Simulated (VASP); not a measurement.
OSZICAR of a VASP run on MnS (rock salt, AFM-II order):

**OSZICAR**
```
       N       E                     dE             d eps       ncg     rms          rms(c)
DAV:   1     0.325790325726E+03    0.32579E+03   -0.18947E+04  3400   0.148E+03
DAV:   2     0.185216568817E+01   -0.32394E+03   -0.31939E+03  2986   0.427E+02
DAV:   3    -0.278985651275E+02   -0.29751E+02   -0.29243E+02  4236   0.119E+02
DAV:   4    -0.287580694061E+02   -0.85950E+00   -0.85269E+00  3511   0.198E+01
DAV:   5    -0.287770961465E+02   -0.19027E-01   -0.18861E-01  3684   0.335E+00    0.184E+01
DAV:   6    -0.270905365968E+02    0.16866E+01   -0.36494E+01  4042   0.492E+01    0.142E+01
DAV:   7    -0.267528131118E+02    0.33772E+00   -0.70611E+00  3878   0.292E+01    0.660E+00
DAV:   8    -0.268086346800E+02   -0.55822E-01   -0.47154E-01  3427   0.401E+00    0.361E+00
DAV:   9    -0.267996090609E+02    0.90256E-02   -0.99243E-02  3963   0.220E+00    0.775E-01
DAV:  10    -0.268024816317E+02   -0.28726E-02   -0.21547E-02  3343   0.153E+00    0.321E-01
DAV:  11    -0.268035907446E+02   -0.11091E-02   -0.52975E-03  3735   0.368E-01    0.196E-01
DAV:  12    -0.268036028253E+02   -0.12081E-04   -0.34587E-04  3447   0.179E-01    0.110E-01
DAV:  13    -0.268036465671E+02   -0.43742E-04   -0.14818E-04  4115   0.833E-02    0.320E-02
DAV:  14    -0.268036581252E+02   -0.11558E-04   -0.47800E-05  3336   0.427E-02    0.109E-02
DAV:  15    -0.268036590788E+02   -0.95361E-06   -0.35467E-06  2457   0.126E-02
   1 F= -.26803659E+02 E0= -.26801703E+02  d E =-.391265E-02  mag=     0.0000
```

Task: Which electronic solver shows in the log?

Result: It is blocked Davidson (ALGO = Normal, or the opening steps of other solvers). The INCAR had ALGO = Normal.

Task: How was spin treated?

Result: Collinear spin (ISPIN = 2): the summary line carries one mag value, 0.00 μB in the cell.

Task: Can the final energy be trusted as converged?

Result: Only in the numerical sense: the electronic loop met its threshold, but the final moment of 0.00 μB contradicts the 2 μB asked for by NUPDOWN = 2, so the energy should not be used for either spin state. The run stopped with EDIFF = 1E-6, NELM = 100 (PBE GGA, plane waves, VASP's PBE PAW potentials (set 64)).

The compound is MnS in the rock salt, AFM-II order structure. The cell was not relaxed at this level. The run is one of a series of settings (NUPDOWN = 2 against the base run), some of them coarse on purpose. NUPDOWN = 2 does not suit the antiferromagnetic order set at the start, whose total moment is zero. Leave NUPDOWN out to get the energy of that order.
